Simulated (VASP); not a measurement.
# CdSe in VASP: single point with PBEsol

Aim: the single point of CdSe with PBEsol.

Everything below comes from runs of VASP 6.6.1. Logs are shortened: lines on timing, memory, paths and dates and some standing lists are left out, and cuts for length are marked.

## (1) The cell of the first run

The cell holds a slab with vacuum, 8 atoms: a = 4.300 Å, b = 4.300 Å, c = 29.384 Å, α = 90.00°, β = 90.00°, γ = 120.00°.

## (2) Single point, PBEsol

Contents of INCAR:

```
SYSTEM = CdSe
PREC = Accurate
ENCUT = 520
EDIFF = 1E-7
ISMEAR = -1
SIGMA = 0.03
LREAL = .False.
LASPH = .True.
NELM = 80
ALGO = Normal
ISIF = 2
LWAVE = .False.
LCHARG = .False.
LDIPOL = .True.
IDIPOL = 3
DIPOL = 0.5 0.5 0.500
GGA = PS
NBANDS = 46
```

Contents of KPOINTS:

```
Automatic mesh
0
Gamma
  12 12 1
  0 0 0
```

Contents of POSCAR:

```
CdSe
1.0
    4.3000000022      0.0000000000      0.0000000000
   -2.1500000011      3.7239092381      0.0000000000
    0.0000000000      0.0000000000     29.3842400000
Se Cd
4 4
Direct
    0.6666666667      0.3333333333      0.3152614512
    0.3333333333      0.6666666667      0.4345009254
    0.6666666667      0.3333333333      0.5523325636
    0.3333333333      0.6666666667      0.6766664280
    0.3333333333      0.6666666667      0.3370557896
    0.6666666667      0.3333333333      0.4523051237
    0.3333333333      0.6666666667      0.5796459044
    0.6666666667      0.3333333333      0.6522318141
```

Potentials or basis: VASP PAW PBE potentials, release 64 (Se, Cd).

On the command line:

```
$ cat potpaw_PBE.64/Se/POTCAR potpaw_PBE.64/Cd/POTCAR > POTCAR
$ mpirun -np 1 vasp_std > vasp.out
```

OUTCAR:

```text
SYSTEM = CdSe
   PREC = Accurate
   ENCUT = 520
   EDIFF = 1E-7
   ISMEAR = -1
   LREAL = .False.
   LASPH = .True.
   NELM = 80
   ISIF = 2
   GGA = PS

 ion  position               nearest neighbor table
   1  0.667  0.333  0.315-   5 2.56   5 2.56   5 2.56
   2  0.333  0.667  0.435-   6 2.54   6 2.54   6 2.54   5 2.86
   3  0.667  0.333  0.552-   7 2.61   7 2.61   7 2.61   8 2.94   6 2.94
   4  0.333  0.667  0.677-   8 2.58   8 2.58   8 2.58   7 2.85
   5  0.333  0.667  0.337-   1 2.56   1 2.56   1 2.56   2 2.86
   6  0.667  0.333  0.452-   2 2.54   2 2.54   2 2.54   3 2.94
   7  0.333  0.667  0.580-   3 2.61   3 2.61   3 2.61   4 2.85   8 3.27   8 3.27   8 3.27
   8  0.667  0.333  0.652-   4 2.58   4 2.58   4 2.58   3 2.94   7 3.27   7 3.27   7 3.27

  LATTYP: Found a hexagonal cell.
 ALAT       =     4.3000000022
 C/A-ratio  =     6.8335441826

  Lattice vectors:

 A1 = (   4.3000000022,   0.0000000000,   0.0000000000)
 A2 = (  -2.1500000011,   3.7239092381,   0.0000000000)
 A3 = (   0.0000000000,   0.0000000000,  29.3842400000)

Analysis of symmetry for initial positions (statically):
=====================================================================
 Subroutine PRICEL returns:
 Original cell was already a primitive cell.

 Routine SETGRP: Setting up the symmetry group for a
 hexagonal supercell.

 Subroutine GETGRP returns: Found  6 space group operations
 (whereof  6 operations were pure point group operations)
 out of a pool of 24 trial point group operations.

The static configuration has the point symmetry C_3v.

Analysis of symmetry for dynamics (positions and initial velocities):
=====================================================================
 Subroutine PRICEL returns:
 Original cell was already a primitive cell.

 Routine SETGRP: Setting up the symmetry group for a
 hexagonal supercell.

 Subroutine GETGRP returns: Found  6 space group operations
 (whereof  6 operations were pure point group operations)
 out of a pool of 24 trial point group operations.

The dynamic configuration has the point symmetry C_3v.

 Subroutine INISYM returns: Found  6 space group operations
 (whereof  6 operations are pure point group operations),
 and found     1 'primitive' translations

----------------------------------------------------------------------------------------

                                     Primitive cell

  volume of cell :     470.5242

  direct lattice vectors                    reciprocal lattice vectors
     4.300000002  0.000000000  0.000000000     0.232558139  0.134267504  0.000000000
    -2.150000001  3.723909238  0.000000000     0.000000000  0.268535009  0.000000000
     0.000000000  0.000000000 29.384240000     0.000000000  0.000000000  0.034031848

  length of vectors
     4.300000002  4.300000002 29.384240000     0.268535009  0.268535009  0.034031848

  position of ions in fractional coordinates (direct lattice)
     0.666666667  0.333333333  0.315261451
     0.333333333  0.666666667  0.434500925
     0.666666667  0.333333333  0.552332564
     0.333333333  0.666666667  0.676666428
     0.333333333  0.666666667  0.337055790
     0.666666667  0.333333333  0.452305124
     0.333333333  0.666666667  0.579645904
     0.666666667  0.333333333  0.652231814

  ion indices of the primitive-cell ions
   primitive index   ion index
                 1           1
                 2           2
                 3           3
                 4           4
                 5           5
                 6           6
                 7           7
                 8           8

----------------------------------------------------------------------------------------

 KPOINTS: Automatic mesh

Automatic generation of k-mesh.
 Grid dimensions read from file:
 generate k-points for:   12   12    1

 Generating k-lattice:

  Cartesian coordinates                     Fractional coordinates (reciprocal lattice)
     0.019379845  0.011188959  0.000000000     0.083333333  0.000000000  0.000000000
     0.000000000  0.022377917  0.000000000     0.000000000  0.083333333  0.000000000
     0.000000000  0.000000000  0.034031848     0.000000000  0.000000000  1.000000000

  Length of vectors
     0.022377917  0.022377917  0.034031848

  Shift w.r.t. Gamma in fractional coordinates (k-lattice)
     0.000000000  0.000000000  0.000000000

 Subroutine IBZKPT returns following result:
 ===========================================

 Found     19 irreducible k-points:

 Following reciprocal coordinates:
            Coordinates               Weight
  0.000000  0.000000  0.000000      1.000000
  0.083333  0.000000  0.000000      6.000000
  0.166667  0.000000  0.000000      6.000000
  0.250000  0.000000  0.000000      6.000000
  0.333333  0.000000  0.000000      6.000000
  0.416667  0.000000  0.000000      6.000000
[... 11 lines left out ...]
  0.333333  0.250000  0.000000     12.000000
  0.333333  0.333333  0.000000      2.000000
   k-points           NKPTS =     19   k-points in BZ     NKDIM =     19   number of bands    NBANDS=     46
   number of dos      NEDOS =    301   number of ions     NIONS =      8
   total plane-waves  NPLWV = 229376
   dimension x,y,z NGX =    32 NGY =   32 NGZ =  224
   dimension x,y,z NGXF=    64 NGYF=   64 NGZF=  448
   ions per type =               4   4
   NGX,Y,Z   is equivalent  to a cutoff of  12.37, 12.37, 12.67 a.u.
   NGXF,Y,Z  is equivalent  to a cutoff of  24.74, 24.74, 25.35 a.u.
 SYSTEM =  CdSe
   PREC   = accura    normal or accurate (medium, high low for compatibility)
   ISTART =      0    job   : 0-new  1-cont  2-samecut
   ICHARG =      2    charge: 1-file 2-atom 10-const
   ISPIN  =      1    spin polarized calculation?
   LNONCOLLINEAR =      F non collinear calculations
   LSORBIT =      F    spin-orbit coupling
   LASPH  =      T    aspherical Exc in radial PAW
   ENCUT  =  520.0 eV  38.22 Ry    6.18 a.u.   8.00  8.00 54.64*2*pi/ulx,y,z
   NELM   =     80;   NELMIN=  2; NELMDL= -5     # of ELM steps
   EDIFF  = 0.1E-06   stopping-criterion for ELM
   LREAL  =      F    real-space projection
   EDIFFG = 0.1E-05   stopping-criterion for IOM
   NSW    =      0    number of steps for IOM
   IBRION =     -1    ionic relax: 0-MD 1-quasi-New 2-CG
   NFREE  =      0    steps in history (QN), initial steepest desc. (CG)
   ISIF   =      2    stress and relaxation
   ISYM   =      2    0-nonsym 1-usesym 2-fastsym
   POTIM  = 0.5000    time-step for ionic-motion
   TEBEG  =    0.0;   TEEND  =   0.0 temperature during run
   PSTRESS=    0.0 pullay stress
   NELECT =      72.0000    total number of electrons
   NUPDOWN=      -1.0000    fix difference up-down
   EMIN   =  10.00;   EMAX   =-10.00  energy-range for DOS
   EFERMI =   0.00;   METHOD = LEGACY
   ISMEAR =    -1;   SIGMA  =   0.03  broadening in eV -4-tet -1-fermi 0-gaus
   EFERMI_NEDOS =   21; number of points for ismear=-14 and -15
   IALGO  =     38    algorithm
   IMIX   =      4    mixing-type and parameters
     AMIX     =   0.40;   BMIX     =  1.00
     AMIX_MAG =   1.60;   BMIX_MAG =  1.00
  volume/ion in A,a.u.               =      58.82       396.91
  Fermi-wavevector in a.u.,A,eV,Ry     =   0.875639  1.654717 10.432176  0.766743
  Thomas-Fermi vector in A             =   1.995338
   LORBIT       =      0    0 simple, 1 ext, 2 COOP (PROOUT), +10 PAW based schemes
   GGA     = PS    functional components
   LHFCALC =     F    Hartree Fock is set to
   AEXX    =    0.0000 exact exchange contribution
   IVDW    =     0    specifies the selected vdW correction
   LEPSILON=     F    determine dielectric tensor
   LRPA    =     F    only Hartree local field effects (RPA)
 non-spin polarized calculation
  energy-cutoff  :      520.00
  volume of cell :      470.52
 maximum number of plane-waves:     12726
 NGX is ok and might be reduce to    32
   NGX = 15   NGY = 15   NGZ =109

 number of electron      71.9999992 magnetization

 dipolmoment           0.000000      0.000000     -0.219540 electrons x Angstroem

 Free energy of the ion-electron system (eV)
  ---------------------------------------------------
  ext. energy  EPLUGINS =         0.00000000
  ---------------------------------------------------
  free energy    TOTEN  =       -23.36971735 eV

  energy without entropy =      -23.36662079  energy(sigma->0) =      -23.36816907

 E-fermi :  -1.7458     XC(G=0):  -4.6125

 val. band max:       -1.7788981807   @ k =   0.0833   0.0000   0.0000
 cond. band min:      -1.7136173507   @ k =   0.0833   0.0000   0.0000
 fundamental gap:      0.0652808300
 Fermi energy:        -1.7457691126

 k-point     1 :       0.0000    0.0000    0.0000
  band No.  band energies     occupation
      1     -16.3245      2.00000
      2     -16.0869      2.00000
      3     -15.2068      2.00000
      4     -13.6873      2.00000
      5     -11.8574      2.00000
      6     -11.8574      2.00000
[... 38 lines left out ...]
     45       2.3584      0.00000
     46       2.3584      0.00000

 k-point     2 :       0.0833    0.0000    0.0000
  band No.  band energies     occupation
      1     -16.3018      2.00000
      2     -16.0722      2.00000
      3     -15.1869      2.00000
      4     -13.6682      2.00000
      5     -11.8445      2.00000
      6     -11.8431      2.00000
[... 38 lines left out ...]
     45       2.2748      0.00000
     46       2.6473      0.00000

 k-point     3 :       0.1667    0.0000    0.0000
  band No.  band energies     occupation
      1     -16.2390      2.00000
      2     -16.0323      2.00000
      3     -15.1321      2.00000
      4     -13.6160      2.00000
      5     -11.8023      2.00000
      6     -11.8018      2.00000
[... 773 lines left out ...]
     45       3.3669      0.00000
     46       3.7317      0.00000

 k-point    19 :       0.3333    0.3333    0.0000
  band No.  band energies     occupation
      1     -15.9023      2.00000
      2     -15.8750      2.00000
      3     -14.8683      2.00000
      4     -13.3677      2.00000
      5     -11.6557      2.00000
      6     -11.5530      2.00000
[... 38 lines left out ...]
     45       3.4321      0.00000
     46       3.9574      0.00000

------------------------ aborting loop because EDIFF is reached ----------------------------------------

 vacuum level on the upper side and lower side of the slab       (xc-potential included)        -1.316         1.125

  FORCE on cell =-STRESS in cart. coord.  units (eV):
  Direction    XX          YY          ZZ          XY          YZ          ZX
  --------------------------------------------------------------------------------------
  -------------------------------------------------------------------------------------
  Total        3.9493917      3.9493917      0.3186466     -0.0000000     -0.0000000      0.0000000
  in kB       13.4480335     13.4480335      1.0850204     -0.0000000     -0.0000000      0.0000000
  external PRESSURE =       9.3270291 kB  Pullay stress =       0.0000000 kB

 VOLUME and BASIS-vectors are now :
 -----------------------------------------------------------------------------
  energy-cutoff  :      520.00
  volume of cell :      470.52
      direct lattice vectors                 reciprocal lattice vectors
     4.300000002  0.000000000  0.000000000     0.232558139  0.134267504  0.000000000
    -2.150000001  3.723909238  0.000000000     0.000000000  0.268535009  0.000000000
     0.000000000  0.000000000 29.384240000     0.000000000  0.000000000  0.034031848

 POSITION                                       TOTAL-FORCE (eV/Angst)
 -----------------------------------------------------------------------------------
      2.15000      1.24130      9.26372         0.000000      0.000000     -0.035972
     -0.00000      2.48261     12.76748         0.000000      0.000000     -0.015986
      2.15000      1.24130     16.22987        -0.000000      0.000000     -0.045544
     -0.00000      2.48261     19.88333         0.000000     -0.000000      0.057167
     -0.00000      2.48261      9.90413         0.000000      0.000000      0.015739
      2.15000      1.24130     13.29064        -0.000000      0.000000      0.025294
     -0.00000      2.48261     17.03245        -0.000000      0.000000      0.010585
      2.15000      1.24130     19.16534        -0.000000     -0.000000     -0.011284
 -----------------------------------------------------------------------------------
    total drift:                               -0.000000     -0.000000      0.001212

  FREE ENERGIE OF THE ION-ELECTRON SYSTEM (eV)
  ---------------------------------------------------
  free  energy   TOTEN  =       -23.3697173543 eV

  energy  without entropy=      -23.3666207949  energy(sigma->0) =      -23.36816907

 vacuum level on the upper side and lower side of the slab         1.992         4.478
```

It took 16 min on 1 thread of Intel Xeon Platinum 8488C (Sapphire Rapids), shared host; peak memory 0.69 GiB.

What came out:

| Quantity | Value |
| --- | --- |
| Free energy | -23.3697 eV |
| Largest force | 0.057 eV/Å |
| Band gap on the k mesh | 0.07 eV |

Forces in eV/Å, atoms in the order of the input:
```
Se   0.000  0.000 -0.036
Se   0.000  0.000 -0.016
Se   0.000  0.000 -0.046
Se   0.000  0.000  0.057
Cd   0.000  0.000  0.016
Cd   0.000  0.000  0.025
Cd   0.000  0.000  0.011
Cd   0.000  0.000 -0.011
```

Levels at points of the mesh, in eV from the valence-band top:
```csv
k point,band 33,band 34,band 35,band 36,band 37,band 38,band 39,band 40
"(0.00, 0.00, 0.00)",-1.22,-1.09,-0.40,-0.06,0.16,0.16,0.88,1.97
"(0.50, 0.00, 0.00)",-2.45,-1.96,-1.01,-0.39,0.93,1.10,1.60,2.60
```

Caveat: the PAW data sets were made with another functional, which shifts forces and pressure a little.
